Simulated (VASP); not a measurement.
All values below come from LDA (Ceperley-Alder, Perdew-Zunger), VASP's LDA PAW potentials (set 64) (plane waves; VASP).

VASP ran on this input.

INCAR:
```
# general
SYSTEM   =  TiS2 monolayer
PREC     =  Normal
ENCUT    =  400
LREAL    =  F
LASPH    =  T   # aspherical one-centre terms

# electronic loop
EDIFF    =  1E-6   # SCF stop (eV)
NELM     =  100
NELMIN   =  4
ALGO     =  Normal
LMAXMIX  =  4   # l cut-off of mixed one-centre charges

# smearing
ISMEAR   =  1   # Methfessel-Paxton
SIGMA    =  0.1   # width (eV)

# output
LWAVE    =  F
LCHARG   =  F
LORBIT   =  11
LVHAR    =  T
```

**POSCAR**
```
TiS2 monolayer
1.0
  3.3208087988   0.0000000000   0.0000000000
 -1.6604043993   2.8759051629   0.0000000000
  0.0000000000   0.0000000000  17.9070747977
S Ti
2 1
Cartesian
  1.6604060598   0.9586340957   7.5382131775
 -0.0000016603   1.9172710672  10.3688616202
  0.0000000000   0.0000000000   8.9535373989
```

KPOINTS:
```
Automatic mesh
0
Gamma
18 18 1
0 0 0
```

POTCAR, in this order: S Ti_sv (LDA.64 set). Program: vasp_std. Read from the step before: WAVECAR.

Output of the run:

File OUTCAR:
```
 ion  position               nearest neighbor table
   1  0.667  0.333  0.421-   3 2.38   3 2.38   3 2.38
   2  0.333  0.667  0.579-   3 2.38   3 2.38   3 2.38
   3  0.000  0.000  0.500-   1 2.38   2 2.38   1 2.38   2 2.38   1 2.38   2 2.38
  LATTYP: Found a hexagonal cell.
 ALAT       =     3.3208087988
 C/A-ratio  =     5.3923835676
 Subroutine PRICEL returns:
 Original cell was already a primitive cell.
 Subroutine GETGRP returns: Found 12 space group operations
The static configuration has the point symmetry D_3d.
The dynamic configuration has the point symmetry D_3d.
 Subroutine INISYM returns: Found 12 space group operations
 Subroutine IBZKPT returns following result:
 Found     37 irreducible k-points:

 Following reciprocal coordinates:
            Coordinates               Weight
  0.000000  0.000000  0.000000      1.000000
  0.055556  0.000000  0.000000      6.000000
  0.111111  0.000000  0.000000      6.000000
  0.166667  0.000000  0.000000      6.000000
  0.222222  0.000000  0.000000      6.000000
  0.277778  0.000000  0.000000      6.000000
  0.333333  0.000000  0.000000      6.000000
  0.388889  0.000000  0.000000      6.000000
  0.444444  0.000000  0.000000      6.000000
  0.500000  0.000000  0.000000      3.000000
  0.055556  0.055556  0.000000      6.000000
  0.111111  0.055556  0.000000     12.000000
  0.166667  0.055556  0.000000     12.000000
  0.222222  0.055556  0.000000     12.000000
  0.277778  0.055556  0.000000     12.000000
  0.333333  0.055556  0.000000     12.000000
  0.388889  0.055556  0.000000     12.000000
  0.444444  0.055556  0.000000     12.000000
  0.111111  0.111111  0.000000      6.000000
  0.166667  0.111111  0.000000     12.000000
  0.222222  0.111111  0.000000     12.000000
  0.277778  0.111111  0.000000     12.000000
...
```

OSZICAR:
```
       N       E                     dE             d eps       ncg     rms          rms(c)
DAV:   1    -0.218345789670E+02   -0.21835E+02   -0.39327E-03  1184   0.103E+00    0.343E-03
DAV:   2    -0.218345789274E+02    0.39663E-07   -0.98640E-07   896   0.966E-03    0.214E-03
DAV:   3    -0.218345789266E+02    0.80217E-09   -0.50451E-07   592   0.685E-03    0.129E-03
DAV:   4    -0.218345789576E+02   -0.31042E-07   -0.10066E-07   592   0.334E-03
   1 F= -.21834579E+02 E0= -.21834455E+02  d E =-.371034E-03
```

**OUTCAR**
```
------------------------ aborting loop because EDIFF is reached ----------------------------------------
  FORCE on cell =-STRESS in cart. coord.  units (eV):
  Direction    XX          YY          ZZ          XY          YZ          ZX
  --------------------------------------------------------------------------------------
  Total       -0.0333130     -0.0333130     -0.0524336     -0.0000000     -0.0000000      0.0000000
  in kB       -0.3120908     -0.3120908     -0.4912209     -0.0000000     -0.0000000      0.0000000
  external PRESSURE =      -0.3718008 kB  Pullay stress =       0.0000000 kB
  volume of cell :      171.02
      direct lattice vectors                 reciprocal lattice vectors
     3.320808799  0.000000000  0.000000000     0.301131459  0.173858306  0.000000000
    -1.660404399  2.875905163  0.000000000     0.000000000  0.347716612  0.000000000
     0.000000000  0.000000000 17.907074798     0.000000000  0.000000000  0.055843850
  FREE ENERGIE OF THE ION-ELECTRON SYSTEM (eV)
  ---------------------------------------------------
  free  energy   TOTEN  =       -21.8345789576 eV

  energy  without entropy=      -21.8342079238  energy(sigma->0) =      -21.83445528

 total charge

# of ion       s       p       d       tot
------------------------------------------
    1        1.356   2.377   0.000   3.732
    2        1.356   2.377   0.000   3.732
    3        2.200   6.220   1.890  10.310
--------------------------------------------------
tot          4.911  10.974   1.890  17.775
```
(Selected blocks of OUTCAR.)

**OUTCAR**
```
 val. band max:       -2.2013031685   @ k =   0.5000   0.0000   0.0000

 cond. band min:      -2.1780006460   @ k =   0.4444   0.0000   0.0000


 Fermi energy:        -2.2002788263

 k-point     1 :       0.0000    0.0000    0.0000
  band No.  band energies     occupation
      1     -58.9275      2.00000
      2     -35.5872      2.00000
      3     -35.5057      2.00000
      4     -35.5057      2.00000
      5     -15.8978      2.00000
      6     -14.5973      2.00000
      7      -7.0287      2.00000
      8      -4.9232      2.00000
      9      -4.9232      2.00000
     10      -3.7256      2.00000
     11      -1.9325     -0.00101
     12      -1.9325     -0.00101
     13      -1.6855     -0.00000
     14      -1.6855     -0.00000
     15      -1.1150     -0.00000
     16       1.7756      0.00000

 k-point     2 :       0.0556    0.0000    0.0000
  band No.  band energies     occupation
      1     -58.9269      2.00000
      2     -35.5861      2.00000
      3     -35.5113      2.00000
      4     -35.5069      2.00000
      5     -15.8571      2.00000
      6     -14.5833      2.00000
      7      -6.9825      2.00000
      8      -5.0806      2.00000
      9      -4.9081      2.00000
     10      -3.5926      2.00000
     11      -2.3978      2.01733
     12      -2.2405      1.62321
     13      -1.5132     -0.00000
     14      -1.3848     -0.00000
     15      -1.0096     -0.00000
     16       1.6065      0.00000

 k-point     3 :       0.1111    0.0000    0.0000
  band No.  band energies     occupation
      1     -58.9252      2.00000
      2     -35.5828      2.00000
      3     -35.5274      2.00000
      4     -35.5105      2.00000
      5     -15.7375      2.00000
      6     -14.5423      2.00000
      7      -6.8468      2.00000
      8      -5.4106      2.00000
      9      -4.8676      2.00000
     10      -3.3528      2.00000
     11      -3.1341      2.00000
     12      -2.6214      2.00000
     13      -1.5040     -0.00000
...
```

The cell is a sheet with vacuum, built from TiS2 (1T layered).
